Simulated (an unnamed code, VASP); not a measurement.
# ZrAl15: VASP beside the unnamed code

One calculation is typed for both programs; each brings its own data sets. How far apart do they land? The cell is taken from a series of runs on this material, whose earlier steps may have relaxed, scaled, displaced or heated it; both programs get it as it stands.

Main program and level: unnamed code; plane waves, with VASP 6.6.1 beside it; PBE.

## Step 1: Set-up

The structure is cubic, space group Im-3m (No. 229). Conventional cell: a = 8.147 Å, b = 8.147 Å, c = 8.147 Å, α = 90.00°, β = 90.00°, γ = 90.00°. Al has 11 Al at 2.85 to 2.91 Å and 1 Zr at 2.91 Å nearest. Nearest to Al lie 12 Al at 2.85 to 2.88 Å. Nearest to Zr lie 12 Al at 2.91 Å. It derives from Al. As first built, before any earlier steps moved the atoms or strained the cell (in the runner's words): kind random alloy; site Al; solute Zr; x 0.0625; order random; lattice volume linear between typed atomic volumes. Farther neighbours are not listed.

Structure file:

```cif
data_structure
_symmetry_space_group_name_H-M 'P 1'
_symmetry_Int_Tables_number 1
_cell_length_a 7.0553
_cell_length_b 7.0553
_cell_length_c 7.0553
_cell_angle_alpha 109.471
_cell_angle_beta 109.471
_cell_angle_gamma 109.471
_cell_volume 270.35
loop_
_atom_site_label
_atom_site_type_symbol
_atom_site_fract_x
_atom_site_fract_y
_atom_site_fract_z
_atom_site_occupancy
Al1 Al 0.99519 0.24759 0.74759 1
Al2 Al 0.00000 0.50000 0.50000 1
Al3 Al 0.00481 0.75241 0.25241 1
Al4 Al 0.24759 0.99519 0.74759 1
Al5 Al 0.00000 0.00000 0.00000 1
Al6 Al 0.24759 0.24759 0.49519 1
Al7 Al 0.24759 0.50000 0.25241 1
Al8 Al 0.50000 0.75241 0.74759 1
Al9 Al 0.24759 0.75241 0.00000 1
Al10 Al 0.50000 0.00000 0.50000 1
Al11 Al 0.50000 0.24759 0.25241 1
Al12 Al 0.75241 0.50000 0.74759 1
Al13 Al 0.75241 0.75241 0.50481 1
Al14 Al 0.75241 0.00481 0.25241 1
Al15 Al 0.75241 0.24759 0.00000 1
Zr16 Zr 0.50000 0.50000 0.00000 1
```

## Step 2: VASP: single point, PBE

A single point takes one fixed geometry, so differences don't come from the geometry; what else differs is listed under the comparison.

Lines of VASP's logs that name or quote its potential files are left out.

The input, INCAR:

```
SYSTEM = ZrAl15
PREC = Accurate
ENCUT = 500
EDIFF = 1E-06
NELM = 120
ISMEAR = -1
SIGMA = 0.08
LREAL = .FALSE.
ALGO = Normal
GGA = PE
NBANDS = 44
LASPH = .TRUE.
LORBIT = 11
LWAVE = .FALSE.
LCHARG = .FALSE.
ISIF = 2
GGA_COMPAT = .FALSE.
KPAR = 4
```

The input, POSCAR:

```
ZrAl15
1.0
   -4.0734014674      4.0734014674      4.0734014674
    4.0734014674     -4.0734014674      4.0734014674
    4.0734014674      4.0734014674     -4.0734014674
Al Zr
15 1
Direct
    0.9951896188      0.2475948094      0.7475948094
    0.0000000000      0.5000000000      0.5000000000
    0.0048103813      0.7524051906      0.2524051906
    0.2475948094      0.9951896188      0.7475948094
    0.0000000000      0.0000000000      0.0000000000
    0.2475948094      0.2475948094      0.4951896188
    0.2475948094      0.5000000000      0.2524051906
    0.5000000000      0.7524051906      0.7475948094
    0.2475948094      0.7524051906      0.0000000000
    0.5000000000      0.0000000000      0.5000000000
    0.5000000000      0.2475948094      0.2524051906
    0.7524051906      0.5000000000      0.7475948094
    0.7524051906      0.7524051906      0.5048103812
    0.7524051906      0.0048103813      0.2524051906
    0.7524051906      0.2475948094      0.0000000000
    0.5000000000      0.5000000000      0.0000000000
```

The input, KPOINTS:

```
Automatic mesh
0
Gamma
6 6 6
0 0 0
```

PAW data sets: Al and Zr_sv (PBE family, release 64).

On the command line:

```bash
$ mpirun -np 4 vasp_std
```

Numbers of over 12 decimals in the logs are rounded to 6 here.

Output:

```text
[banner, memory and clock lines left out]
running    4 mpi-ranks, on    1 nodes
 distrk:  each k-point on    1 cores,    4 groups
 distr:  one band on    1 cores,    1 groups

 POSCAR found type information on POSCAR AlZr
 POSCAR found :  2 types and      16 ions
 LDA part: xc-table for (Slater+PW92), standard interpolation
 POSCAR, INCAR and KPOINTS ok, starting setup
 FFT: planning ... GRIDC
 FFT: planning ... GRID_SOFT
 FFT: planning ... GRID
 WAVECAR not read
 entering main loop
       N       E                     dE             d eps       ncg     rms          rms(c)
DAV:   1     0.164554169448E+03    0.16455E+03   -0.20823E+04  1408   0.102E+03
DAV:   2    -0.519550513887E+02   -0.21651E+03   -0.20839E+03  1676   0.187E+02
DAV:   3    -0.659390090972E+02   -0.13984E+02   -0.13674E+02  2152   0.395E+01
DAV:   4    -0.668008024007E+02   -0.86179E+00   -0.85687E+00  2064   0.770E+00
DAV:   5    -0.668280059153E+02   -0.27204E-01   -0.27195E-01  1900   0.136E+00    0.146E+01
DAV:   6    -0.662609000793E+02    0.56711E+00   -0.15957E+00  1672   0.441E+00    0.652E+00
DAV:   7    -0.661149492891E+02    0.14595E+00   -0.63316E-01  1992   0.252E+00    0.247E+00
DAV:   8    -0.660443089047E+02    0.70640E-01   -0.14042E-01  1672   0.148E+00    0.737E-01
DAV:   9    -0.660396168469E+02    0.46921E-02   -0.30479E-02  1844   0.622E-01    0.580E-01
DAV:  10    -0.660394974138E+02    0.11943E-03   -0.12377E-02  1660   0.430E-01    0.339E-01
DAV:  11    -0.660387971473E+02    0.70027E-03   -0.28943E-03  1636   0.220E-01    0.297E-02
DAV:  12    -0.660388137039E+02   -0.16557E-04   -0.21012E-04  1848   0.513E-02    0.415E-02
DAV:  13    -0.660388114130E+02    0.22909E-05   -0.53937E-05  1660   0.268E-02    0.162E-02
DAV:  14    -0.660388089752E+02    0.24378E-05   -0.59714E-06  1584   0.105E-02    0.247E-03
DAV:  15    -0.660388089495E+02    0.25689E-07   -0.21943E-07   876   0.204E-03
   1 F= -.66038809E+02 E0= -.65974849E+02  d E =-.127919E+00
```

Parts of OUTCAR (step 2):

```text
ion  position               nearest neighbor table
   1  0.995  0.248  0.748-  10 2.85  12 2.85  13 2.85  15 2.85  14 2.85   5 2.88   2 2.88   7 2.91
                            16 2.91   4 2.91   9 2.91   6 2.91
   2  0.000  0.500  0.500-  14 2.85   7 2.85  12 2.85   4 2.85   8 2.88   9 2.88   6 2.88  13 2.88
                             1 2.88  15 2.88  11 2.88   3 2.88
   3  0.005  0.752  0.252-  10 2.85   9 2.85   7 2.85   6 2.85   4 2.85   2 2.88   5 2.88  12 2.91
                            15 2.91  16 2.91  13 2.91  14 2.91
   4  0.248  0.995  0.748-   2 2.85   8 2.85   9 2.85  13 2.85   3 2.85  10 2.88   5 2.88   6 2.91
                             1 2.91  15 2.91  16 2.91  11 2.91
   5  0.000  0.000  0.000-   6 2.85   9 2.85  13 2.85  15 2.85   4 2.88  11 2.88   1 2.88   7 2.88
                            12 2.88   8 2.88  14 2.88   3 2.88
   6  0.248  0.248  0.495-   5 2.85   7 2.85  11 2.85   3 2.85  14 2.85   2 2.88  10 2.88  16 2.91
                             1 2.91  12 2.91   8 2.91   4 2.91
   7  0.248  0.500  0.252-   2 2.85   3 2.85   8 2.85   6 2.85  15 2.85  10 2.88   5 2.88  11 2.91
                             9 2.91  16 2.91   1 2.91  13 2.91
   8  0.500  0.752  0.748-  10 2.85   7 2.85   4 2.85  13 2.85  15 2.85   5 2.88   2 2.88   9 2.91
                            14 2.91  16 2.91   6 2.91  12 2.91
   9  0.248  0.752  0.000-   5 2.85   3 2.85   4 2.85  11 2.85  12 2.85  10 2.88   2 2.88   7 2.91
                             8 2.91  16 2.91  14 2.91   1 2.91
  10  0.500  0.000  0.500-   3 2.85   1 2.85   8 2.85  11 2.85   4 2.88   6 2.88  12 2.88  13 2.88
                            15 2.88   9 2.88   7 2.88  14 2.88
  11  0.500  0.248  0.252-  10 2.85  14 2.85  12 2.85   9 2.85   6 2.85   2 2.88   5 2.88   7 2.91
                            15 2.91  16 2.91   4 2.91  13 2.91
  12  0.752  0.500  0.748-   2 2.85   1 2.85  11 2.85   9 2.85  13 2.85   5 2.88  10 2.88   3 2.91
                            15 2.91  16 2.91   8 2.91   6 2.91
  13  0.752  0.752  0.505-   5 2.85   4 2.85   1 2.85   8 2.85  12 2.85  10 2.88   2 2.88  16 2.91
                            11 2.91   7 2.91  14 2.91   3 2.91
  14  0.752  0.005  0.252-   2 2.85  11 2.85  15 2.85   6 2.85   1 2.85   5 2.88  10 2.88   8 2.91
                             9 2.91  16 2.91  13 2.91   3 2.91
  15  0.752  0.248  0.000-   5 2.85  14 2.85   7 2.85   8 2.85   1 2.85   2 2.88  10 2.88  12 2.91
                             3 2.91  16 2.91  11 2.91   4 2.91
  16  0.500  0.500  0.000-  13 2.91   7 2.91   8 2.91   9 2.91  11 2.91  12 2.91  15 2.91   6 2.91
                             4 2.91   1 2.91   3 2.91  14 2.91

  LATTYP: Found a body centered cubic cell.
 ALAT       =     8.1468029348

 Subroutine GETGRP returns: Found 48 space group operations
 (whereof 16 operations were pure point group operations)

The static configuration has the point symmetry D_4h.
 The point group associated with its full space group is O_h .

 Found     16 irreducible k-points:

   k-points           NKPTS =     16   k-points in BZ     NKDIM =     16   number of bands    NBANDS=     44

   dimension x,y,z NGX =    54 NGY =   54 NGZ =   54
   dimension x,y,z NGXF=   108 NGYF=  108 NGZF=  108

   ENCUT  =  500.0 eV  36.75 Ry    6.06 a.u.  12.86 12.86 12.86*2*pi/ulx,y,z

   NELECT =      57.0000    total number of electrons

 k-points in reciprocal lattice and weights: Automatic mesh
   0.00000000  0.00000000  0.00000000       0.005
   0.16666667  0.00000000  0.00000000       0.056
   0.33333333  0.00000000  0.00000000       0.056
   0.50000000  0.00000000  0.00000000       0.028
   0.16666667  0.16666667  0.00000000       0.111
   0.33333333  0.16666667  0.00000000       0.222
   0.33333333  0.33333333  0.00000000       0.037
   0.16666667  0.16666667  0.16666667       0.037
   0.33333333  0.16666667  0.16666667       0.056
[...]
0.50000000  0.50000000  0.33333333       0.056
   0.50000000  0.50000000  0.50000000       0.005

 average (electrostatic) potential at core
       1 -72.4627       2 -72.7185       3 -72.4627       4 -72.4627       5 -72.7185
       6 -72.4627       7 -72.4627       8 -72.4627       9 -72.4627      10 -72.7185
      11 -72.4627      12 -72.4627      13 -72.4627      14 -72.4627      15 -72.4627
      16 -75.2073

 E-fermi :   8.0485

 k-point     1 :       0.0000    0.0000    0.0000
  band No.  band energies     occupation
    ...
     22       5.8692      2.00000
     23       7.2270      1.99993
     24       7.5693      1.99501
     25       7.5693      1.99501
     26       7.5693      1.99501
     27       9.2426      0.00000
     28       9.2426      0.00000
     29       9.2710      0.00000
     30       9.2710      0.00000
     31       9.2710      0.00000
    ...

 k-point     2 :       0.1667    0.0000    0.0000
  band No.  band energies     occupation
    ...
     25       7.3843      1.99950
     26       7.9452      1.56877
     27       7.9633      1.48730
     28       8.0034      1.27491
     29       8.1258      0.55119
     30       8.6956      0.00061
     31       9.1876      0.00000
     32       9.2843      0.00000
     33       9.4066      0.00000
     34       9.7620      0.00000
    ...

 k-point     3 :       0.3333    0.0000    0.0000
  band No.  band energies     occupation
    ...
     24       6.5564      2.00000
     25       6.8636      2.00000
     26       7.1661      1.99997
     27       7.7507      1.95283
     28       7.8666      1.81333
     29       8.2722      0.11505
     30       8.3218      0.06357
     31       8.9960      0.00001
     32       9.3116      0.00000
     33       9.4221      0.00000
    ...

  Total       -0.0367737     -0.0367737     -0.0367737      0.0000000     -0.0000000      0.0000000
  in kB       -0.2179298     -0.2179298     -0.2179298      0.0000000     -0.0000000      0.0000000
  external PRESSURE =      -0.2179298 kB  Pullay stress =       0.0000000 kB

  energy-cutoff  :      500.00
  volume of cell :      270.35
      direct lattice vectors                 reciprocal lattice vectors
    -4.073401467  4.073401467  4.073401467     0.000000000  0.122747538  0.122747538
     4.073401467 -4.073401467  4.073401467     0.122747538  0.000000000  0.122747538
     4.073401467  4.073401467 -4.073401467     0.122747538  0.122747538  0.000000000

 POSITION                                       TOTAL-FORCE (eV/Angst)
 -----------------------------------------------------------------------------------
      0.00000      6.09051      2.01711        -0.000000      0.012690      0.012690
      4.07340      0.00000      0.00000        -0.000000      0.000000      0.000000
      4.07340     -2.01711      2.05630         0.000000     -0.012690     -0.012690
      6.09051      0.00000      2.01711         0.012690      0.000000      0.012690
      0.00000      0.00000      0.00000        -0.000000      0.000000      0.000000
      2.01711      2.01711      0.00000         0.012690      0.012690      0.000000
      2.05630      0.00000      2.01711        -0.012690      0.000000      0.012690
      4.07340      2.01711      2.05630         0.000000      0.012690     -0.012690
      2.05630     -2.05630      4.07340        -0.012690      0.012690      0.000000
      0.00000      4.07340      0.00000        -0.000000      0.000000      0.000000
      0.00000      2.05630      2.01711         0.000000     -0.012690      0.012690
      2.01711      4.07340      2.05630         0.012690      0.000000     -0.012690
      2.05630      2.05630      4.07340        -0.012690     -0.012690      0.000000
     -2.01711      4.07340      2.05630        -0.012690      0.000000     -0.012690
     -2.05630      2.05630      4.07340         0.012690     -0.012690      0.000000
      0.00000      0.00000      4.07340         0.000000      0.000000      0.000000
 -----------------------------------------------------------------------------------
    total drift:                                0.000000      0.000000      0.000000

  FREE ENERGIE OF THE ION-ELECTRON SYSTEM (eV)
  ---------------------------------------------------
  free  energy   TOTEN  =       -66.0388089495 eV

  energy  without entropy=      -65.9108894638  energy(sigma->0) =      -65.97484921

 total charge
# of ion       s       p       d       tot
------------------------------------------
    1        0.425   0.348   0.000   0.773
    2        0.444   0.313   0.000   0.757
    3        0.425   0.348   0.000   0.773
    4        0.425   0.348   0.000   0.773
    5        0.444   0.313   0.000   0.757
    6        0.425   0.348   0.000   0.773
    7        0.425   0.348   0.000   0.773
    8        0.425   0.348   0.000   0.773
    9        0.425   0.348   0.000   0.773
   10        0.444   0.313   0.000   0.757
   11        0.425   0.348   0.000   0.773
   12        0.425   0.348   0.000   0.773
   13        0.425   0.348   0.000   0.773
   14        0.425   0.348   0.000   0.773
   15        0.425   0.348   0.000   0.773
   16        2.178   5.971   1.807   9.956
--------------------------------------------------
tot          8.616  11.086   1.807  21.509

[... 3 further parts left out ...]
```

The run ends at a pressure of -0.02 GPa, with forces up to 0.018 eV/Å.

(Part 1 of 2 ends here.)

[Lines on the potential files, build, host, timing and source positions are cut from VASP's logs without a mark.]

[Logs are printed without paths, hosts, clocks, repeated set-up lines and the standing remarks that a program may print on its own settings, such as how far it seeks lower states.]

[Hosts, paths, dates, database ids (printed as entryN), source tags and the programs' standing remarks are cut or masked in the printed files.]

[VASP runs that did not converge can be left out without a line of their own.]
